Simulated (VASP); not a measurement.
# CsB5 (F-43m) in VASP: further runs, part 3 of 3

VASP 6.6.1. Earlier steps stand in the parts before.

## Step 5: Relaxation of cell and atoms, PBE (species swapped into the HoCu5 type (F-43m, No. 216))

Input file INCAR:

```
ALGO = Normal ; EDIFF = 1E-7
EDIFFG = -0.04 ; ENCUT = 600
GGA = PE ; IBRION = 2
ISIF = 3 ; ISMEAR = 0
LASPH = T ; LCHARG = F
LREAL = F ; LWAVE = F
NELM = 100 ; NSW = 90
PREC = Accurate ; SIGMA = 0.1
```

Input file KPOINTS:

```
k-points
0
Gamma
  4 4 4
```

Input file POSCAR:

```
CsB5
1.0
    0.0000000000      3.5376647200      3.5376647200
    3.5376647200      0.0000000000      3.5376647200
    3.5376647200      3.5376647200      0.0000000000
Cs B
1 5
Direct
    0.0000000000      0.0000000000      0.0000000000
    0.2500000000      0.2500000000      0.2500000000
    0.1250000000      0.6250000000      0.6250000000
    0.6250000000      0.6250000000      0.6250000000
    0.6250000000      0.1250000000      0.6250000000
    0.6250000000      0.6250000000      0.1250000000
```

On the command line:

```
$ cat potpaw_PBE.64/Cs_sv/POTCAR potpaw_PBE.64/B/POTCAR > POTCAR
$ mpirun -np 1 vasp_std > vasp.out
```

Run time: 7.3 min. Hardware: 1 thread of Intel Xeon Platinum 8375C at 2.90GHz (Ice Lake), shared host; peak memory 0.25 GiB.

Results (log left out):

```
Free energy                            : -20.3586 eV
Relaxed volume                         : 16.03 Å³/atom
Relaxed cell                           : a = 5.142 Å, b = 5.142 Å, c = 5.142 Å, α = 60.00°, β = 60.00°, γ = 60.00°
Space group after relaxing (to 0.05 Å) : F-43m (No. 216)
Energy gained by relaxing              : 450.7 meV/atom
Ionic steps                            : 29
Pressure after relaxing                : 0.0 GPa
Band gap on the k mesh                 : none (metal or under the smearing width)
```

The path:
| step | energy change (eV) | largest force (eV/Å) | pressure (GPa) | volume (Å³) |
| --- | --- | --- | --- | --- |
| 1 | 0.0000 | 0.0774 | -7.65 | 88.55 |
| 2 | -0.3106 | 0.0629 | -3.26 | 79.82 |
| 3 | -0.3551 | 0.0626 | -0.34 | 76.02 |
| 4 | -0.3556 | 0.0637 | 0.05 | 75.58 |
| 5 | -0.3566 | 0.0920 | 0.05 | 75.59 |
| 6 | -0.3622 | 0.1825 | 0.04 | 75.60 |
| 7 | -0.3849 | 0.3710 | 0.05 | 75.62 |
| 8 | -0.4731 | 0.6954 | 0.37 | 75.66 |
| 9 | -0.8247 | 1.5839 | 1.42 | 75.73 |
| 10 | -2.0127 | 1.3509 | 5.91 | 75.89 |
| 11 | 7.1753 | 25.9978 | 67.34 | 76.19 |
| 12 | -2.0960 | 1.1081 | 6.77 | 75.90 |
| 13 | -2.1712 | 0.8485 | 12.42 | 75.97 |
| 14 | -2.2101 | 0.1509 | 9.62 | 75.94 |
| 15 | -2.2118 | 0.0753 | 10.25 | 75.95 |
| 16 | -2.2318 | 0.0277 | 9.83 | 76.27 |
| 17 | -2.2871 | 0.1116 | 8.58 | 77.23 |
| 18 | -2.3766 | 0.3762 | 6.26 | 79.19 |
| 19 | -2.4776 | 0.8503 | 2.30 | 83.19 |
| 20 | -2.4216 | 1.5717 | -3.30 | 91.61 |
| 21 | -2.4931 | 1.1329 | 0.05 | 86.02 |
| 22 | -2.5485 | 0.9764 | 0.03 | 87.17 |
| 23 | -2.6637 | 0.4255 | 0.40 | 90.69 |
| 24 | -2.6275 | 1.1896 | 2.44 | 98.00 |
| 25 | -2.6967 | 0.0943 | 1.02 | 93.38 |
| 26 | -2.6971 | 0.1641 | 1.11 | 93.73 |
| 27 | -2.7029 | 0.0539 | 0.48 | 95.03 |
| 28 | -2.7044 | 0.0420 | -0.05 | 96.21 |
| 29 | -2.7044 | 0.0381 | -0.02 | 96.16 |

Final structure:
```yaml
crystal:
  lattice:
    - [0.00000, 3.63621, 3.63621]
    - [3.63621, 0.00000, 3.63621]
    - [3.63621, 3.63621, 0.00000]
  atoms:
    - { symbol: Cs, position: [0.00000, 0.00000, 0.00000] }
    - { symbol: B, position: [0.25000, 0.25000, 0.25000] }
    - { symbol: B, position: [0.24681, 0.58439, 0.58439] }
    - { symbol: B, position: [0.58439, 0.58439, 0.58439] }
    - { symbol: B, position: [0.58439, 0.24681, 0.58439] }
    - { symbol: B, position: [0.58439, 0.58439, 0.24681] }
```

Levels at points of the mesh, in eV from the Fermi level:
```csv
k point,band 9,band 10,band 11,band 12,band 13,band 14,band 15,band 16
"(0.00, 0.00, 0.00)",-4.55,-2.03,-1.49,-1.49,-1.49,-0.72,-0.72,2.74
"(0.50, 0.00, 0.00)",-3.41,-1.25,-0.01,-0.01,0.00,1.13,1.13,1.35
"(0.50, 0.50, 0.00)",-3.67,-2.46,-0.90,-0.14,0.05,1.21,1.21,1.65
```

Caveat: the k mesh is coarse (spacing up to 0.38 Å⁻¹), so the values aren't converged. Spin-orbit coupling is left out, which matters for the levels of Cs.

## Step 6: Single point, PBE (species swapped into the HoCu5 type (F-43m, No. 216))

Input file INCAR:

```
PREC = Accurate ; ENCUT = 520
EDIFF = 1E-6 ; ISMEAR = 0
SIGMA = 0.1 ; LREAL = False
LASPH = True ; NELM = 100
ALGO = Normal ; ISIF = 2
LWAVE = False ; LCHARG = False
GGA = PE ; NBANDS = 21
```

Input file KPOINTS:

```
regular mesh
0
Gamma
  4 4 4
```

POSCAR is that of step 5.

Potentials or basis: VASP PAW PBE potentials, release 64 (Cs_sv, B).

On the command line:

```
$ cat potpaw_PBE.64/Cs_sv/POTCAR potpaw_PBE.64/B/POTCAR > POTCAR
$ mpirun -np 1 vasp_std > vasp.out
```

Wall time 20 s (1 thread of Intel Xeon Platinum 8375C at 2.90GHz (Ice Lake), shared host); peak memory 0.24 GiB.

The run converged. Its results:

```yaml
Free_energy: -17.6531 eV
Pressure: -7.7 GPa
Band_gap_on_the_k_mesh: none (metal or under the smearing width)
```

Levels at points of the mesh, in eV from the Fermi level:
| k point | band 8 | band 9 | band 10 | band 11 | band 12 | band 13 | band 14 | band 15 | band 16 | band 17 |
| --- | --- | --- | --- | --- | --- | --- | --- | --- | --- | --- |
| (0.00, 0.00, 0.00) | -3.38 | -3.38 | -3.30 | -2.02 | -2.02 | -2.02 | -1.04 | -1.04 | 3.13 | 3.13 |
| (0.50, 0.00, 0.00) | -4.09 | -4.00 | -1.49 | -0.83 | -0.83 | 0.68 | 0.68 | 1.92 | 2.80 | 2.80 |
| (0.50, 0.50, 0.00) | -2.76 | -2.76 | -1.60 | 0.36 | 1.11 | 1.22 | 1.22 | 1.82 | 2.25 | 2.25 |

Caveat: the k mesh is coarse (spacing up to 0.38 Å⁻¹), so the values aren't converged.

## Step 7: The runs side by side

| task | cell | k mesh | cutoff (eV) | mesh quality | gap on the mesh (eV) | pressure (GPa) | relaxed volume (Å³/atom) | largest force (eV/Å) |
| --- | --- | --- | --- | --- | --- | --- | --- | --- |
| single point | species swapped into the HoCu5 type (F-43m, No. 216) | 10 × 10 × 10 | 520 | not flagged | none | 0.2 | - | 0.01 |
| relaxation of cell and atoms | relaxed from: species swapped into the HoCu5 type (F-43m, No. 216) | 10 × 10 × 10 | 600 | not flagged | none | 0.0 | 16.26 | 0.01 |
| single point | species swapped into the HoCu5 type (F-43m, No. 216) | 4 × 4 × 4 | 520 | coarse | none | -7.7 | - | - |
| relaxation of cell and atoms | relaxed from: species swapped into the HoCu5 type (F-43m, No. 216) | 4 × 4 × 4 | 600 | coarse | none | 0.0 | 16.03 | - |

Alike in all rows: level PBE; potentials or basis VASP PAW PBE potentials, release 64 (Cs_sv, B); no spin polarisation; smearing gaussian 0.1 eV.

Caveats: some runs use coarse meshes.

Total energies depend on the potentials used, so only differences within one code and one set of settings carry meaning.
